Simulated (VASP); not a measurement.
Level of theory: SCAN meta-GGA, VASP's PBE PAW potentials (set 64) (plane waves; VASP 6.6.1).

Input for VASP

### KPOINTS
```
Automatic
0
Gamma
  11 11 6
```

**KPOINTS_OPT**
```
k-points along high-symmetry lines
6
Line-mode
Reciprocal
  0.000000   0.000000   0.000000 ! GAMMA
  0.500000  -0.000000   0.000000 ! M

  0.500000  -0.000000   0.000000 ! M
  0.333333   0.333333   0.000000 ! K

  0.333333   0.333333   0.000000 ! K
  0.000000   0.000000   0.000000 ! GAMMA

  0.000000   0.000000   0.000000 ! GAMMA
  0.000000   0.000000   0.500000 ! A

  0.000000   0.000000   0.500000 ! A
  0.500000  -0.000000   0.500000 ! L

  0.500000  -0.000000   0.500000 ! L
  0.333333   0.333333   0.500000 ! H

  0.333333   0.333333   0.500000 ! H
  0.000000   0.000000   0.500000 ! A

  0.500000  -0.000000   0.500000 ! L
  0.500000  -0.000000   0.000000 ! M

  0.333333   0.333333   0.500000 ! H
  0.333333   0.333333   0.000000 ! K
```

POSCAR:
```
TiSe2
3.5463890
  0.5000000054  -0.8660254331   0.0000000000
  0.5000000054   0.8660254331   0.0000000000
  0.0000000000   0.0000000000   1.7590682079
Ti Se
1 2
direct
  0.0000000000   0.0000000000   0.0000000000
  0.3333330000   0.6666670000   0.2439036172
  0.6666670000   0.3333330000   0.7560963828
```

### INCAR
```
SYSTEM = TiSe2
PREC = Accurate
ENCUT = 520
EDIFF = 1E-7
NELM = 100
ALGO = Normal
LREAL = .FALSE.
LASPH = .TRUE.
ISMEAR = -5
METAGGA = SCAN
LMIXTAU = .TRUE.
LMAXMIX = 4
LWAVE = .FALSE.
LCHARG = .FALSE.
LORBIT = 11
NEDOS = 601
ISIF = 2
LEFG = .TRUE.
```

POTCAR, in this order: Ti_sv Se (PBE.64 set). Program: vasp_std.

What VASP printed:

File OSZICAR:
```
       N       E                     dE             d eps       ncg     rms          rms(c)
DAV:   1     0.160303932802E+03    0.16030E+03   -0.11818E+04  2688   0.149E+03
DAV:   2    -0.466396090592E+02   -0.20694E+03   -0.20528E+03  2896   0.375E+02
DAV:   3    -0.677653437935E+02   -0.21126E+02   -0.21036E+02  4440   0.108E+02
DAV:   4    -0.683284103822E+02   -0.56307E+00   -0.56265E+00  3280   0.182E+01
DAV:   5    -0.683604833802E+02   -0.32073E-01   -0.32069E-01  4424   0.340E+00    0.133E+01
DAV:   6    -0.629163312173E+02    0.54442E+01   -0.40100E+01  3488   0.587E+01    0.845E+00
DAV:   7    -0.606938973507E+02    0.22224E+01   -0.19688E+01  3808   0.291E+01    0.474E+00
DAV:   8    -0.592780536464E+02    0.14158E+01   -0.44213E+00  3536   0.158E+01    0.227E+00
DAV:   9    -0.598387246240E+02   -0.56067E+00   -0.90125E-01  2688   0.855E+00    0.119E+00
DAV:  10    -0.599498239367E+02   -0.11110E+00   -0.21631E-01  2720   0.553E+00    0.242E-01
DAV:  11    -0.599875631508E+02   -0.37739E-01   -0.80883E-02  2688   0.333E+00    0.157E-01
DAV:  12    -0.600064583358E+02   -0.18895E-01   -0.93897E-03  2880   0.118E+00    0.792E-02
DAV:  13    -0.600081004349E+02   -0.16421E-02   -0.37060E-03  3096   0.633E-01    0.365E-02
DAV:  14    -0.600087181723E+02   -0.61774E-03   -0.74638E-04  3136   0.342E-01    0.311E-02
DAV:  15    -0.600086927134E+02    0.25459E-04   -0.17170E-05  3656   0.410E-02    0.274E-02
DAV:  16    -0.600088397525E+02   -0.14704E-03   -0.72073E-05  2992   0.829E-02    0.237E-02
DAV:  17    -0.600088284174E+02    0.11335E-04   -0.11701E-04  2768   0.154E-01    0.646E-03
DAV:  18    -0.600088288098E+02   -0.39235E-06   -0.62009E-06  3264   0.298E-02    0.530E-03
DAV:  19    -0.600088350201E+02   -0.62103E-05   -0.11621E-06  3264   0.983E-03    0.397E-03
DAV:  20    -0.600088327505E+02    0.22696E-05   -0.26679E-06  2704   0.211E-02    0.164E-03
DAV:  21    -0.600088310730E+02    0.16775E-05   -0.15332E-07  1952   0.439E-03    0.951E-04
DAV:  22    -0.600088306663E+02    0.40667E-06   -0.27807E-08  1472   0.206E-03    0.491E-04
DAV:  23    -0.600088303362E+02    0.33005E-06   -0.14910E-08  1480   0.148E-03    0.147E-04
DAV:  24    -0.600088300992E+02    0.23706E-06   -0.51847E-09  1464   0.870E-04    0.138E-04
DAV:  25    -0.600088306296E+02   -0.53041E-06   -0.33839E-09  1448   0.548E-04    0.225E-05
DAV:  26    -0.600088306655E+02   -0.35941E-07   -0.51674E-10  1392   0.222E-04
   1 F= -.60008831E+02 E0= -.60008831E+02  d E =0.000000E+00
       N       E                     dE             ncg
```

File OUTCAR:
```
------------------------ aborting loop because EDIFF is reached ----------------------------------------
  FORCE on cell =-STRESS in cart. coord.  units (eV):
  Direction    XX          YY          ZZ          XY          YZ          ZX
  --------------------------------------------------------------------------------------
  Total        0.1810170      0.1810170     -0.0819804      0.0000000      0.0000000      0.0000000
  in kB        4.2683259      4.2683261     -1.9330732      0.0000000      0.0000000      0.0000000
  external PRESSURE =       2.2011929 kB  Pullay stress =       0.0000000 kB
  volume of cell :       67.95
      direct lattice vectors                 reciprocal lattice vectors
     1.773194519 -3.071263070  0.000000000     0.281976960 -0.162799470  0.000000000
     1.773194519  3.071263070  0.000000000     0.281976960  0.162799470  0.000000000
     0.000000000  0.000000000  6.238340143     0.000000000  0.000000000  0.160299050
 POSITION                                       TOTAL-FORCE (eV/Angst)
 -----------------------------------------------------------------------------------
      0.00000      0.00000      0.00000        -0.000000     -0.000000      0.000000
      1.77319      1.02376      1.52155        -0.000000     -0.000000     -0.019178
      1.77319     -1.02376      4.71679         0.000000      0.000000      0.019178
 -----------------------------------------------------------------------------------
    total drift:                               -0.000000      0.000000      0.000000
  FREE ENERGIE OF THE ION-ELECTRON SYSTEM (eV)
  ---------------------------------------------------
  free  energy   TOTEN  =       -60.0088306655 eV

  energy  without entropy=      -60.0088306655  energy(sigma->0) =      -60.00883067

 total charge

# of ion       s       p       d       tot
------------------------------------------
    1        2.179   6.171   1.758  10.108
    2        1.473   2.417   0.033   3.923
    3        1.473   2.417   0.033   3.923
--------------------------------------------------
tot          5.125  11.005   1.825  17.954
```
(Selected blocks of OUTCAR.)

### OUTCAR
```
 val. band max:        4.5261663598   @ k =   0.0000   0.0000   0.0000

 cond. band min:       4.2026666545   @ k =   0.4545  -0.0000   0.5000


 Fermi energy:         4.2829129936

 k-point     1 :       0.0000    0.0000    0.0000
  band No.  band energies     occupation
      1     -56.1386      2.00000
      2     -31.2512      2.00000
      3     -31.2293      2.00000
      4     -31.2292      2.00000
      5     -10.2782      2.00000
      6      -8.9578      2.00000
      7      -1.1417      2.00000
      8       1.6140      2.00000
      9       1.6140      2.00000
     10       3.9674      2.00000
     11       4.5262      1.04458
     12       4.5262      0.66415
     13       4.7026      0.00000
     14       4.7026      0.00000
     15       5.0088      0.00000
     16       7.6777      0.00000

 k-point     2 :       0.0909   -0.0000    0.0000
  band No.  band energies     occupation
      1     -56.1381      2.00000
      2     -31.2497      2.00000
      3     -31.2362      2.00000
      4     -31.2309      2.00000
      5     -10.1876      2.00000
      6      -8.9257      2.00000
      7      -1.0233      2.00000
      8       1.3914      2.00000
      9       1.6380      2.00000
     10       3.5921      2.00000
     11       3.9821      2.00207
     12       4.0133      2.01206
     13       4.8320      0.00000
     14       5.1907      0.00000
     15       5.2633      0.00000
     16       7.3693      0.00000

 k-point     3 :       0.1818   -0.0000    0.0000
  band No.  band energies     occupation
      1     -56.1365      2.00000
      2     -31.2549      2.00000
      3     -31.2454      2.00000
      4     -31.2351      2.00000
      5      -9.9299      2.00000
      6      -8.8387      2.00000
      7      -0.6821      2.00000
      8       0.9190      2.00000
      9       1.6898      2.00000
     10       2.2236      2.00000
     11       3.4233      2.00000
     12       3.8138      2.00000
     13       4.7225      0.00000
...
```

For a metal the tetrahedron method with Blöchl corrections gives inexact stress and forces.

The compound is TiSe2 in the 1T layered structure. It was relaxed first.
